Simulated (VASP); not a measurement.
# K2TeBr6 (P-62m) in VASP: single point with PBEsol

Aim: the single point of K2TeBr6 with PBEsol.

All numbers are computed with VASP 6.6.1; they aren't measurements. Logs are shortened: lines on timing, memory, paths and dates and some standing lists are left out, and cuts for length are marked.

**1. The cell of the first run**

The structure is hexagonal, space group P-62m (No. 189). Conventional cell: a = 8.258 Å, b = 8.258 Å, c = 4.342 Å, α = 90.00°, β = 90.00°, γ = 120.00°. Within 4.4 Å of K (site symmetry -6) lie 9 Br at 3.23 to 3.39 Å and 2 K at 4.34 Å. Within 3.8 Å of Te (site symmetry -62m) lie 9 Br at 2.92 to 3.08 Å. Within 3.9 Å of Br (site symmetry m2m) lie 2 Te at 2.92 Å and 2 K at 3.23 Å and 8 Br at 3.37 to 3.89 Å. Within 4.1 Å of Br (site symmetry m2m) lie 1 Te at 3.08 Å and 4 K at 3.39 Å and 6 Br at 3.47 to 3.89 Å.

**2. Single point, PBEsol**

INCAR reads:

```
PREC = Accurate ; ENCUT = 520
EDIFF = 1E-6 ; ISMEAR = 0
SIGMA = 0.02 ; LREAL = False
LASPH = True ; NELM = 100
ALGO = Normal ; ISIF = 2
LWAVE = False ; LCHARG = False
GGA = PS ; NBANDS = 43
```

KPOINTS reads:

```
Automatic mesh
0
Gamma
  6 6 6
```

POSCAR reads:

```
K2TeBr6
1.0
    8.2577005328      0.0000000000      0.0000000000
   -4.1288502664      7.1513784382      0.0000000000
    0.0000000000      0.0000000000      4.3423749944
K Te Br
2 1 6
Direct
    0.3333333333      0.6666666667      0.0000000000
    0.6666666667      0.3333333333      0.0000000000
    0.0000000000      0.0000000000      0.5000000000
    0.2356470460      0.0000000000      0.0000000000
    0.7643529540      0.7643529540      0.0000000000
    0.0000000000      0.2356470460      0.0000000000
    0.6265358769      0.0000000000      0.5000000000
    0.3734641231      0.3734641231      0.5000000000
    0.0000000000      0.6265358769      0.5000000000
```

Potentials or basis: VASP PAW PBE potentials, release 64 (K_sv, Te, Br).

On the command line:

```bash
$ cat potpaw_PBE.64/K_sv/POTCAR potpaw_PBE.64/Te/POTCAR potpaw_PBE.64/Br/POTCAR > POTCAR
$ mpirun -np 1 vasp_std > vasp.out
```

OUTCAR:

```text
PREC = Accurate
   ENCUT = 520
   EDIFF = 1E-6
   ISMEAR = 0
   LREAL = False
   LASPH = True
   NELM = 100
   ISIF = 2
   GGA = PS

 ion  position               nearest neighbor table
   1  0.333  0.667  0.000-   4 3.23   6 3.23   5 3.23
   2  0.667  0.333  0.000-   6 3.23   4 3.23   5 3.23
   3  0.000  0.000  0.500-   5 2.92   6 2.92   5 2.92   6 2.92   4 2.92   4 2.92   9 3.08   8 3.08
                             7 3.08
   4  0.236  0.000  0.000-   3 2.92   3 2.92   1 3.23   2 3.23
   5  0.764  0.764  0.000-   3 2.92   3 2.92   2 3.23   1 3.23
   6  0.000  0.236  0.000-   3 2.92   3 2.92   2 3.23   1 3.23
   7  0.627  0.000  0.500-   3 3.08
   8  0.373  0.373  0.500-   3 3.08
   9  0.000  0.627  0.500-   3 3.08

  LATTYP: Found a hexagonal cell.
 ALAT       =     8.2577005328
 C/A-ratio  =     0.5258576497

  Lattice vectors:

 A1 = (   8.2577005328,   0.0000000000,   0.0000000000)
 A2 = (  -4.1288502664,   7.1513784382,   0.0000000000)
 A3 = (   0.0000000000,   0.0000000000,   4.3423749944)

Analysis of symmetry for initial positions (statically):
=====================================================================
 Subroutine PRICEL returns:
 Original cell was already a primitive cell.

 Routine SETGRP: Setting up the symmetry group for a
 hexagonal supercell.

 Subroutine GETGRP returns: Found 12 space group operations
 (whereof 12 operations were pure point group operations)
 out of a pool of 24 trial point group operations.

The static configuration has the point symmetry D_3h.

Analysis of symmetry for dynamics (positions and initial velocities):
=====================================================================
 Subroutine PRICEL returns:
 Original cell was already a primitive cell.

 Routine SETGRP: Setting up the symmetry group for a
 hexagonal supercell.

 Subroutine GETGRP returns: Found 12 space group operations
 (whereof 12 operations were pure point group operations)
 out of a pool of 24 trial point group operations.

The dynamic configuration has the point symmetry D_3h.

 Subroutine INISYM returns: Found 12 space group operations
 (whereof 12 operations are pure point group operations),
 and found     1 'primitive' translations

----------------------------------------------------------------------------------------

                                     Primitive cell

  volume of cell :     256.4344

  direct lattice vectors                    reciprocal lattice vectors
     8.257700533  0.000000000  0.000000000     0.121099088  0.069916591  0.000000000
    -4.128850266  7.151378438  0.000000000     0.000000000  0.139833182  0.000000000
     0.000000000  0.000000000  4.342374994     0.000000000  0.000000000  0.230288725

  length of vectors
     8.257700533  8.257700533  4.342374994     0.139833182  0.139833182  0.230288725

  position of ions in fractional coordinates (direct lattice)
     0.333333333  0.666666667  0.000000000
     0.666666667  0.333333333  0.000000000
     0.000000000  0.000000000  0.500000000
     0.235647046  0.000000000  0.000000000
     0.764352954  0.764352954  0.000000000
     0.000000000  0.235647046  0.000000000
     0.626535877  0.000000000  0.500000000
     0.373464123  0.373464123  0.500000000
     0.000000000  0.626535877  0.500000000

  ion indices of the primitive-cell ions
   primitive index   ion index
                 1           1
                 2           2
                 3           3
                 4           4
                 5           5
                 6           6
                 7           7
                 8           8
                 9           9

----------------------------------------------------------------------------------------

 KPOINTS: Automatic mesh

Automatic generation of k-mesh.
 Grid dimensions read from file:
 generate k-points for:    6    6    6

 Generating k-lattice:

  Cartesian coordinates                     Fractional coordinates (reciprocal lattice)
     0.020183181  0.011652765  0.000000000     0.166666667  0.000000000  0.000000000
     0.000000000  0.023305530  0.000000000     0.000000000  0.166666667  0.000000000
     0.000000000  0.000000000  0.038381454     0.000000000  0.000000000  0.166666667

  Length of vectors
     0.023305530  0.023305530  0.038381454

  Shift w.r.t. Gamma in fractional coordinates (k-lattice)
     0.000000000  0.000000000  0.000000000

 Subroutine IBZKPT returns following result:
 ===========================================

 Found     28 irreducible k-points:

 Following reciprocal coordinates:
            Coordinates               Weight
  0.000000  0.000000  0.000000      1.000000
  0.166667  0.000000  0.000000      6.000000
  0.333333  0.000000  0.000000      6.000000
  0.500000  0.000000  0.000000      3.000000
  0.166667  0.166667  0.000000      6.000000
  0.333333  0.166667  0.000000     12.000000
[... 16 lines left out ...]
  0.166667  0.000000  0.500000      6.000000
  0.333333  0.000000  0.500000      6.000000
 [... further k-points ...]
   k-points           NKPTS =     28   k-points in BZ     NKDIM =     28   number of bands    NBANDS=     43
   number of dos      NEDOS =    301   number of ions     NIONS =      9
   total plane-waves  NPLWV = 131072
   dimension x,y,z NGX =    64 NGY =   64 NGZ =   32
   dimension x,y,z NGXF=   128 NGYF=  128 NGZF=   64
   ions per type =               2   1   6
   NGX,Y,Z   is equivalent  to a cutoff of  12.88, 12.88, 12.25 a.u.
   NGXF,Y,Z  is equivalent  to a cutoff of  25.77, 25.77, 24.50 a.u.
 SYSTEM =  unknown system
   PREC   = accura    normal or accurate (medium, high low for compatibility)
   ISTART =      0    job   : 0-new  1-cont  2-samecut
   ICHARG =      2    charge: 1-file 2-atom 10-const
   ISPIN  =      1    spin polarized calculation?
   LNONCOLLINEAR =      F non collinear calculations
   LSORBIT =      F    spin-orbit coupling
   LASPH  =      T    aspherical Exc in radial PAW
   ENCUT  =  520.0 eV  38.22 Ry    6.18 a.u.  15.35 15.35  8.07*2*pi/ulx,y,z
   NELM   =    100;   NELMIN=  2; NELMDL= -5     # of ELM steps
   EDIFF  = 0.1E-05   stopping-criterion for ELM
   LREAL  =      F    real-space projection
   EDIFFG = 0.1E-04   stopping-criterion for IOM
   NSW    =      0    number of steps for IOM
   IBRION =     -1    ionic relax: 0-MD 1-quasi-New 2-CG
   NFREE  =      0    steps in history (QN), initial steepest desc. (CG)
   ISIF   =      2    stress and relaxation
   ISYM   =      2    0-nonsym 1-usesym 2-fastsym
   POTIM  = 0.5000    time-step for ionic-motion
   TEBEG  =    0.0;   TEEND  =   0.0 temperature during run
   PSTRESS=    0.0 pullay stress
   NELECT =      66.0000    total number of electrons
   NUPDOWN=      -1.0000    fix difference up-down
   EMIN   =  10.00;   EMAX   =-10.00  energy-range for DOS
   EFERMI =   0.00;   METHOD = LEGACY
   ISMEAR =     0;   SIGMA  =   0.02  broadening in eV -4-tet -1-fermi 0-gaus
   EFERMI_NEDOS =   21; number of points for ismear=-14 and -15
   IALGO  =     38    algorithm
   IMIX   =      4    mixing-type and parameters
     AMIX     =   0.40;   BMIX     =  1.00
     AMIX_MAG =   1.60;   BMIX_MAG =  1.00
  volume/ion in A,a.u.               =      28.49       192.28
  Fermi-wavevector in a.u.,A,eV,Ry     =   1.041352  1.967869 14.754338  1.084413
  Thomas-Fermi vector in A             =   2.175968
   LORBIT       =      0    0 simple, 1 ext, 2 COOP (PROOUT), +10 PAW based schemes
   GGA     = PS    functional components
   LHFCALC =     F    Hartree Fock is set to
   AEXX    =    0.0000 exact exchange contribution
   IVDW    =     0    specifies the selected vdW correction
   LEPSILON=     F    determine dielectric tensor
   LRPA    =     F    only Hartree local field effects (RPA)
 non-spin polarized calculation
 Gauss-broadening in eV      SIGMA  =   0.02
  energy-cutoff  :      520.00
  volume of cell :      256.43
 maximum number of plane-waves:      6965
 NGX is ok and might be reduce to    64
   NGX = 31   NGY = 31   NGZ = 17

 number of electron      65.9999999 magnetization

 Free energy of the ion-electron system (eV)
  ---------------------------------------------------
  ext. energy  EPLUGINS =         0.00000000
  ---------------------------------------------------
  free energy    TOTEN  =       -24.49064742 eV

  energy without entropy =      -24.49064742  energy(sigma->0) =      -24.49064742

 E-fermi :   1.2537     XC(G=0):  -8.9144

 val. band max:        1.1603352547   @ k =   0.3333   0.3333   0.0000
 cond. band min:       2.0112625524   @ k =   0.5000   0.0000   0.0000
 fundamental gap:      0.8509272976
 Fermi energy:         1.2536886097

 k-point     1 :       0.0000    0.0000    0.0000
  band No.  band energies     occupation
      1     -26.8705      2.00000
      2     -26.8677      2.00000
      3     -13.9860      2.00000
      4     -12.8892      2.00000
      5     -12.8892      2.00000
      6     -12.0073      2.00000
[... 35 lines left out ...]
     42       8.3170      0.00000
     43       8.5184      0.00000

 k-point     2 :       0.1667    0.0000    0.0000
  band No.  band energies     occupation
      1     -26.8703      2.00000
      2     -26.8679      2.00000
      3     -13.9836      2.00000
      4     -12.9011      2.00000
      5     -12.8977      2.00000
      6     -11.9889      2.00000
[... 35 lines left out ...]
     42       8.4679      0.00000
     43       8.6323      0.00000

 k-point     3 :       0.3333    0.0000    0.0000
  band No.  band energies     occupation
      1     -26.8699      2.00000
      2     -26.8683      2.00000
      3     -13.9790      2.00000
      4     -12.9235      2.00000
      5     -12.9139      2.00000
      6     -11.9555      2.00000
[... 919 lines left out ...]
      6     -12.2272      2.00000
[... 35 lines left out ...]
     42       9.2153      0.00000
     43       9.5119      0.00000

 k-point    24 :       0.3333    0.0000    0.5000
  band No.  band energies     occupation
      1     -26.8653      2.00000
      2     -26.8639      2.00000
      3     -13.3077      2.00000
      4     -12.7384      2.00000
      5     -12.7253      2.00000
      6     -12.1739      2.00000
[... 35 lines left out ...]
     42       9.1805      0.00000
     43       9.5480      0.00000

 [... further k-points ...]

------------------------ aborting loop because EDIFF is reached ----------------------------------------

  FORCE on cell =-STRESS in cart. coord.  units (eV):
  Direction    XX          YY          ZZ          XY          YZ          ZX
  --------------------------------------------------------------------------------------
  -------------------------------------------------------------------------------------
  Total        0.0501842      0.0501842      0.0319343      0.0000000      0.0000000      0.0000000
  in kB        0.3135460      0.3135460      0.1995227      0.0000000      0.0000000      0.0000000
  external PRESSURE =       0.2755382 kB  Pullay stress =       0.0000000 kB

 VOLUME and BASIS-vectors are now :
 -----------------------------------------------------------------------------
  energy-cutoff  :      520.00
  volume of cell :      256.43
      direct lattice vectors                 reciprocal lattice vectors
     8.257700533  0.000000000  0.000000000     0.121099088  0.069916591  0.000000000
    -4.128850266  7.151378438  0.000000000     0.000000000  0.139833182  0.000000000
     0.000000000  0.000000000  4.342374994     0.000000000  0.000000000  0.230288725

 POSITION                                       TOTAL-FORCE (eV/Angst)
 -----------------------------------------------------------------------------------
     -0.00000      4.76759      0.00000        -0.000000      0.000000     -0.000000
      4.12885      2.38379      0.00000         0.000000     -0.000000     -0.000000
      0.00000      0.00000      2.17119        -0.000000      0.000000     -0.000000
      1.94590      0.00000      0.00000        -0.010191      0.000000     -0.000000
      3.15590      5.46618      0.00000         0.005096      0.008826     -0.000000
     -0.97295      1.68520      0.00000         0.005096     -0.008826      0.000000
      5.17375      0.00000      2.17119         0.005610      0.000000      0.000000
      1.54198      2.67078      2.17119        -0.002805     -0.004858     -0.000000
     -2.58687      4.48060      2.17119        -0.002805      0.004858     -0.000000
 -----------------------------------------------------------------------------------
    total drift:                                0.000000      0.000001     -0.000000

  FREE ENERGIE OF THE ION-ELECTRON SYSTEM (eV)
  ---------------------------------------------------
  free  energy   TOTEN  =       -24.4906474210 eV

  energy  without entropy=      -24.4906474210  energy(sigma->0) =      -24.49064742
```

It took 9.5 min on 1 thread of Intel Xeon 8481C, shared host; peak memory 0.52 GiB.

What came out:

* Free energy: -24.4906 eV
* Pressure: 0.0 GPa
* Largest force: 0.010 eV/Å
* Band gap on the k mesh: 0.85 eV (least direct gap 0.88 eV)

Forces on the atoms (eV/Å):
```
K    0.000  0.000  0.000
K    0.000  0.000  0.000
Te   0.000  0.000  0.000
Br  -0.010  0.000  0.000
Br   0.005  0.009  0.000
Br   0.005 -0.009  0.000
Br   0.006  0.000  0.000
Br  -0.003 -0.005  0.000
Br  -0.003  0.005  0.000
```

Caveat: the PAW data sets were made with another functional, which shifts forces and pressure a little; spin-orbit coupling is left out, which moves the levels of the heavy elements.
